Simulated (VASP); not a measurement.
# LaN (F-43m) in VASP: further runs

The runs below take LaN through single point, with r2SCAN+rVV10.

Everything below comes from runs of VASP 6.6.1. Logs are shortened: lines on timing, memory, paths and dates and some standing lists are left out, and cuts for length are marked.

**1. The cell of the first run**

Symmetry: F-43m, No. 216, cubic system. The conventional cell has a = 5.586 Å, b = 5.586 Å, c = 5.586 Å, α = 90.00°, β = 90.00°, γ = 90.00°. Within 3.2 Å of La (site symmetry -43m) lie 4 N at 2.42 Å. Within 3.2 Å of N (site symmetry -43m) lie 4 La at 2.42 Å.

**2. Single point, r2SCAN+rVV10**

Input file POSCAR:

```
LaN
1.0
    0.0000000000      2.7931346450      2.7931346450
    2.7931346450      0.0000000000      2.7931346450
    2.7931346450      2.7931346450      0.0000000000
La N
1 1
Direct
    0.0000000000      0.0000000000      0.0000000000
    0.2500000000      0.2500000000      0.2500000000
```

Input file INCAR.step1:

```
SYSTEM = LaN
PREC = Accurate ; ENCUT = 660
ISMEAR = -1 ; SIGMA = 0.03
LREAL = .FALSE. ; LASPH = .TRUE.
NELM = 200 ; NBANDS = 15
GGA = PE ; ALGO = Normal
EDIFF = 1E-5 ; LWAVE = .TRUE.
LCHARG = .FALSE. ; GGA_COMPAT = .FALSE.
LMAXMIX = 6
```

Input file INCAR.step2:

```
SYSTEM = LaN
PREC = Accurate ; ENCUT = 660
EDIFF = 1E-6 ; ISMEAR = -1
SIGMA = 0.03 ; LREAL = .FALSE.
LASPH = .TRUE. ; NELM = 200
ALGO = Normal ; ISIF = 2
LWAVE = .FALSE. ; LCHARG = .TRUE.
METAGGA = R2SCAN ; LMIXTAU = .TRUE.
LUSE_VDW = .TRUE. ; IVDW_NL = 2
BPARAM = 11.95 ; CPARAM = 0.0093
LELF = .TRUE. ; LVHAR = .TRUE.
NBANDS = 15 ; ISTART = 1
GGA_COMPAT = .FALSE. ; LMAXMIX = 6
```

Input file KPOINTS:

```
Automatic mesh
0
G
  8 8 8
  0 0 0
```

Potentials or basis: VASP PAW PBE potentials, release 64 (La, N).

On the command line:

```
> cat potpaw_PBE.64/La/POTCAR potpaw_PBE.64/N/POTCAR > POTCAR
> cp INCAR.step1 INCAR
> mpirun -np 1 vasp_std > vasp.out
> cp INCAR.step2 INCAR
> mpirun -np 1 vasp_std > vasp.out
```

OUTCAR:

```text
SYSTEM = LaN
   PREC = Accurate
   ENCUT = 660
   EDIFF = 1E-6
   ISMEAR = -1
   LREAL = .FALSE.
   LASPH = .TRUE.
   NELM = 200
   ISIF = 2
   METAGGA = R2SCAN
   IVDW_NL = 2
   BPARAM = 11.95
   ISTART = 1

 ion  position               nearest neighbor table
   1  0.000  0.000  0.000-   2 2.42   2 2.42   2 2.42   2 2.42
   2  0.250  0.250  0.250-   1 2.42   1 2.42   1 2.42   1 2.42

  LATTYP: Found a face centered cubic cell.
 ALAT       =     5.5862692900

  Lattice vectors:

 A1 = (   0.0000000000,   2.7931346450,   2.7931346450)
 A2 = (   2.7931346450,   0.0000000000,   2.7931346450)
 A3 = (   2.7931346450,   2.7931346450,   0.0000000000)

Analysis of symmetry for initial positions (statically):
=====================================================================
 Subroutine PRICEL returns:
 Original cell was already a primitive cell.

 Routine SETGRP: Setting up the symmetry group for a
 face centered cubic supercell.

 Subroutine GETGRP returns: Found 24 space group operations
 (whereof 24 operations were pure point group operations)
 out of a pool of 48 trial point group operations.

The static configuration has the point symmetry T_d .

Analysis of symmetry for dynamics (positions and initial velocities):
=====================================================================
 Subroutine PRICEL returns:
 Original cell was already a primitive cell.

 Routine SETGRP: Setting up the symmetry group for a
 face centered cubic supercell.

 Subroutine GETGRP returns: Found 24 space group operations
 (whereof 24 operations were pure point group operations)
 out of a pool of 48 trial point group operations.

The dynamic configuration has the point symmetry T_d .

 Subroutine INISYM returns: Found 24 space group operations
 (whereof 24 operations are pure point group operations),
 and found     1 'primitive' translations

----------------------------------------------------------------------------------------

                                     Primitive cell

  volume of cell :      43.5818

  direct lattice vectors                    reciprocal lattice vectors
     0.000000000  2.793134645  2.793134645    -0.179010346  0.179010346  0.179010346
     2.793134645  0.000000000  2.793134645     0.179010346 -0.179010346  0.179010346
     2.793134645  2.793134645  0.000000000     0.179010346  0.179010346 -0.179010346

  length of vectors
     3.950088896  3.950088896  3.950088896     0.310055015  0.310055015  0.310055015

  position of ions in fractional coordinates (direct lattice)
     0.000000000  0.000000000  0.000000000
     0.250000000  0.250000000  0.250000000

  ion indices of the primitive-cell ions
   primitive index   ion index
                 1           1
                 2           2

----------------------------------------------------------------------------------------

 KPOINTS: Automatic mesh

Automatic generation of k-mesh.
 Grid dimensions read from file:
 generate k-points for:    8    8    8

 Generating k-lattice:

  Cartesian coordinates                     Fractional coordinates (reciprocal lattice)
    -0.022376293  0.022376293  0.022376293     0.125000000  0.000000000  0.000000000
     0.022376293 -0.022376293  0.022376293     0.000000000  0.125000000  0.000000000
     0.022376293  0.022376293 -0.022376293     0.000000000  0.000000000  0.125000000

  Length of vectors
     0.038756877  0.038756877  0.038756877

  Shift w.r.t. Gamma in fractional coordinates (k-lattice)
     0.000000000  0.000000000  0.000000000

 Subroutine IBZKPT returns following result:
 ===========================================

 Found     29 irreducible k-points:

 Following reciprocal coordinates:
            Coordinates               Weight
  0.000000  0.000000  0.000000      1.000000
  0.125000  0.000000  0.000000      8.000000
  0.250000  0.000000  0.000000      8.000000
  0.375000  0.000000  0.000000      8.000000
  0.500000  0.000000  0.000000      4.000000
  0.125000  0.125000  0.000000      6.000000
[... 16 lines left out ...]
  0.500000  0.250000  0.125000     48.000000
 -0.375000  0.250000  0.125000     24.000000
 [... further k-points ...]
   k-points           NKPTS =     29   k-points in BZ     NKDIM =     29   number of bands    NBANDS=     15
   number of dos      NEDOS =    301   number of ions     NIONS =      2
   total plane-waves  NPLWV =  46656
   dimension x,y,z NGX =    36 NGY =   36 NGZ =   36
   dimension x,y,z NGXF=    72 NGYF=   72 NGZF=   72
   ions per type =               1   1
   NGX,Y,Z   is equivalent  to a cutoff of  15.15, 15.15, 15.15 a.u.
   NGXF,Y,Z  is equivalent  to a cutoff of  30.30, 30.30, 30.30 a.u.
 SYSTEM =  LaN
   PREC   = accura    normal or accurate (medium, high low for compatibility)
   ISTART =      1    job   : 0-new  1-cont  2-samecut
   ICHARG =      0    charge: 1-file 2-atom 10-const
   ISPIN  =      1    spin polarized calculation?
   LNONCOLLINEAR =      F non collinear calculations
   LSORBIT =      F    spin-orbit coupling
   LASPH  =      T    aspherical Exc in radial PAW
   ENCUT  =  660.0 eV  48.51 Ry    6.96 a.u.   8.27  8.27  8.27*2*pi/ulx,y,z
   NELM   =    200;   NELMIN=  2; NELMDL=  0     # of ELM steps
   EDIFF  = 0.1E-05   stopping-criterion for ELM
   LREAL  =      F    real-space projection
[... 7 lines left out ...]
   TEBEG  =    0.0;   TEEND  =   0.0 temperature during run
   PSTRESS=    0.0 pullay stress
   NELECT =      16.0000    total number of electrons
   NUPDOWN=      -1.0000    fix difference up-down
   EMIN   =  10.00;   EMAX   =-10.00  energy-range for DOS
   EFERMI =   0.00;   METHOD = LEGACY
   ISMEAR =    -1;   SIGMA  =   0.03  broadening in eV -4-tet -1-fermi 0-gaus
   EFERMI_NEDOS =   21; number of points for ismear=-14 and -15
   IALGO  =     38    algorithm
   IMIX   =      4    mixing-type and parameters
     AMIX     =   0.40;   BMIX     =  1.00
     AMIX_MAG =   1.60;   BMIX_MAG =  1.00
  volume/ion in A,a.u.               =      21.79       147.05
  Fermi-wavevector in a.u.,A,eV,Ry     =   1.172230  2.215194 18.696091  1.374124
  Thomas-Fermi vector in A             =   2.308662
   LORBIT       =      0    0 simple, 1 ext, 2 COOP (PROOUT), +10 PAW based schemes
   METAGGA = R2SCAN    functional components
   LHFCALC =     F    Hartree Fock is set to
   AEXX    =    0.0000 exact exchange contribution
   IVDW_NL    =     2    kernel type
   BPARAM     =11.9500
   IVDW    =     0    specifies the selected vdW correction
   LEPSILON=     F    determine dielectric tensor
   LRPA    =     F    only Hartree local field effects (RPA)
 non-spin polarized calculation
  energy-cutoff  :      660.00
  volume of cell :       43.58
 maximum number of plane-waves:      1700
 NGX is ok and might be reduce to    36
   NGX = 17   NGY = 17   NGZ = 17

 number of electron      16.0000000 magnetization

 Free energy of the ion-electron system (eV)
  ---------------------------------------------------
  ext. energy  EPLUGINS =         0.00000000
  ---------------------------------------------------
  free energy    TOTEN  =       -41.50554434 eV

  energy without entropy =      -41.50554434  energy(sigma->0) =      -41.50554434

 E-fermi :   6.6671     XC(G=0): -10.2472

 val. band max:        6.0329107892   @ k =   0.5000   0.5000   0.0000
 cond. band min:       7.4966570263   @ k =   0.0000   0.0000   0.0000
 fundamental gap:      1.4637462371
 Fermi energy:         6.6671344564

 k-point     1 :       0.0000    0.0000    0.0000
  band No.  band energies     occupation
      1     -25.7967      2.00000
      2      -8.6880      2.00000
      3      -8.6880      2.00000
      4      -8.6880      2.00000
      5      -6.3605      2.00000
      6       3.9716      2.00000
      7       3.9716      2.00000
      8       3.9716      2.00000
      9       7.4967      0.00000
     10      10.4035      0.00000
     11      10.4035      0.00000
     12      10.4035      0.00000
     13      11.0922      0.00000
     14      11.0922      0.00000
     15      11.0922      0.00000

 k-point     2 :       0.1250    0.0000    0.0000
  band No.  band energies     occupation
      1     -25.7738      2.00000
      2      -9.1218      2.00000
      3      -8.7161      2.00000
      4      -8.7160      2.00000
      5      -6.0036      2.00000
      6       3.9682      2.00000
      7       4.0796      2.00000
      8       4.0796      2.00000
      9       7.9879      0.00000
     10      10.3080      0.00000
     11      10.3080      0.00000
     12      10.3525      0.00000
     13      10.9974      0.00000
     14      10.9974      0.00000
     15      11.0947      0.00000

 k-point     3 :       0.2500    0.0000    0.0000
  band No.  band energies     occupation
      1     -25.7179      2.00000
      2      -9.8731      2.00000
      3      -8.7824      2.00000
      4      -8.7824      2.00000
      5      -5.4717      2.00000
      6       4.2615      2.00000
      7       4.3195      2.00000
      8       4.3195      2.00000
      9       8.7655      0.00000
     10      10.1807      0.00000
     11      10.1807      0.00000
     12      10.3272      0.00000
     13      10.9312      0.00000
     14      10.9312      0.00000
     15      11.1005      0.00000
[... 343 lines left out ...]
 k-point    23 :       0.5000    0.2500    0.1250
  band No.  band energies     occupation
      1     -25.6296      2.00000
      2     -10.4787      2.00000
      3      -9.2260      2.00000
      4      -8.9481      2.00000
      5      -4.7927      2.00000
      6       4.2967      2.00000
      7       4.8647      2.00000
      8       5.2780      2.00000
      9       8.9382      0.00000
     10       9.7779      0.00000
     11      10.4197      0.00000
     12      10.5878      0.00000
     13      10.8533      0.00000
     14      10.9777      0.00000
     15      11.1473      0.00000

 k-point    24 :      -0.3750    0.2500    0.1250
  band No.  band energies     occupation
      1     -25.6103      2.00000
      2     -10.6080      2.00000
      3      -9.2892      2.00000
      4      -8.9858      2.00000
      5      -4.6868      2.00000
      6       4.5440      2.00000
      7       4.8528      2.00000
      8       5.5236      2.00000
      9       8.7358      0.00000
     10       9.9609      0.00000
     11      10.3863      0.00000
     12      10.5346      0.00000
     13      10.9200      0.00000
     14      10.9305      0.00000
     15      11.1409      0.00000

 [... further k-points ...]

------------------------ aborting loop because EDIFF is reached ----------------------------------------

  FORCE on cell =-STRESS in cart. coord.  units (eV):
  Direction    XX          YY          ZZ          XY          YZ          ZX
  --------------------------------------------------------------------------------------
  -------------------------------------------------------------------------------------
  Total        0.0012606      0.0012606      0.0012606     -0.0000000      0.0000000     -0.0000000
  in kB        0.0463440      0.0463440      0.0463440     -0.0000000      0.0000000     -0.0000000
  external PRESSURE =       0.0463440 kB  Pullay stress =       0.0000000 kB

 VOLUME and BASIS-vectors are now :
 -----------------------------------------------------------------------------
  energy-cutoff  :      660.00
  volume of cell :       43.58
      direct lattice vectors                 reciprocal lattice vectors
     0.000000000  2.793134645  2.793134645    -0.179010346  0.179010346  0.179010346
     2.793134645  0.000000000  2.793134645     0.179010346 -0.179010346  0.179010346
     2.793134645  2.793134645  0.000000000     0.179010346  0.179010346 -0.179010346

 POSITION                                       TOTAL-FORCE (eV/Angst)
 -----------------------------------------------------------------------------------
      0.00000      0.00000      0.00000         0.000000      0.000000      0.000000
      1.39657      1.39657      1.39657        -0.000000     -0.000000     -0.000000
 -----------------------------------------------------------------------------------
    total drift:                                0.000000      0.000000     -0.000000

  FREE ENERGIE OF THE ION-ELECTRON SYSTEM (eV)
  ---------------------------------------------------
  free  energy   TOTEN  =       -41.5055443437 eV

  energy  without entropy=      -41.5055443437  energy(sigma->0) =      -41.50554434
```

Run time: 4.7 min. Hardware: 1 thread of Intel Xeon 8481C, shared host; peak memory 0.4 GiB.

Results:

```yaml
Free_energy: -41.5055 eV
Pressure: 0.0 GPa
Band_gap_on_the_k_mesh: 1.46 eV (least direct gap 2.48 eV)
```

Caveat: the structure was generated, so it needn't be the stable form of LaN; the PAW data sets were made with another functional, which shifts forces and pressure a little; spin-orbit coupling is left out, which moves the levels of the heavy elements. A k mesh can miss the band edges.

**3. Single point, r2SCAN+rVV10**

POSCAR is that of step 2.

Input file INCAR.step1:

```
ALGO     = Normal         # electronic algorithm
EDIFF    = 1E-5           # SCF threshold, eV
ENCUT    = 660            # plane-wave cutoff, eV
GGA      = PE             # functional
GGA_COMPAT= False        
ISMEAR   = -1             # smearing method
LASPH    = True           # aspherical terms in the spheres
LCHARG   = False          # write CHGCAR
LMAXMIX  = 6              # l up to which the mixer works
LREAL    = False          # projectors in reciprocal space
LWAVE    = True           # write WAVECAR
NBANDS   = 15             # bands
NELM     = 200            # most SCF steps
PREC     = Accurate       # precision mode
SIGMA    = 0.03           # smearing width, eV
```

Input file INCAR.step2:

```
ALGO     = Normal         # electronic algorithm
BPARAM   = 11.95        
CPARAM   = 0.0093       
EDIFF    = 1E-6           # SCF threshold, eV
ENCUT    = 660            # plane-wave cutoff, eV
GGA_COMPAT= False        
ISIF     = 2              # what is computed and relaxed
ISMEAR   = -1             # smearing method
ISTART   = 1            
IVDW_NL  = 2            
LASPH    = True           # aspherical terms in the spheres
LCHARG   = False          # write CHGCAR
LMAXMIX  = 6              # l up to which the mixer works
LMIXTAU  = True         
LREAL    = False          # projectors in reciprocal space
LUSE_VDW = True         
LWAVE    = False          # write WAVECAR
METAGGA  = R2SCAN         # meta-GGA
NBANDS   = 15             # bands
NELM     = 200            # most SCF steps
PREC     = Accurate       # precision mode
SIGMA    = 0.03           # smearing width, eV
```

Input file KPOINTS:

```
k-points
0
Gamma
  8 8 8
```

Potentials or basis: VASP PAW PBE potentials, release 64 (La, N).

On the command line:

```
> cat potpaw_PBE.64/La/POTCAR potpaw_PBE.64/N/POTCAR > POTCAR
> cp INCAR.step1 INCAR
> mpirun -np 1 vasp_std > vasp.out
> cp INCAR.step2 INCAR
> mpirun -np 1 vasp_std > vasp.out
```

It took 4.3 min on 1 thread of Intel Xeon (Emerald Rapids), shared host; peak memory 0.41 GiB.

It converged, with:

| Quantity | Value |
| --- | --- |
| Free energy | -41.5055 eV |
| Pressure | 0.0 GPa |
| Band gap on the k mesh | 1.46 eV (least direct gap 2.48 eV) |

Levels at points of the mesh, in eV from the valence-band top:
```csv
k point,band 4,band 5,band 6,band 7,band 8,band 9,band 10,band 11,band 12,band 13
"(0.00, 0.00, 0.00)",-14.72,-12.39,-2.06,-2.06,-2.06,1.46,4.37,4.37,4.37,5.06
"(0.50, 0.00, 0.00)",-14.91,-11.10,-1.44,-1.44,-0.60,2.88,4.22,4.27,4.27,4.91
"(0.50, 0.50, 0.00)",-15.20,-10.67,-2.60,0.00,0.00,2.48,3.77,4.55,4.75,4.75
```

Caveat: the structure was generated, so it needn't be the stable form of LaN; the PAW data sets were made with another functional, which shifts forces and pressure a little; spin-orbit coupling is left out, which moves the levels of the heavy elements.
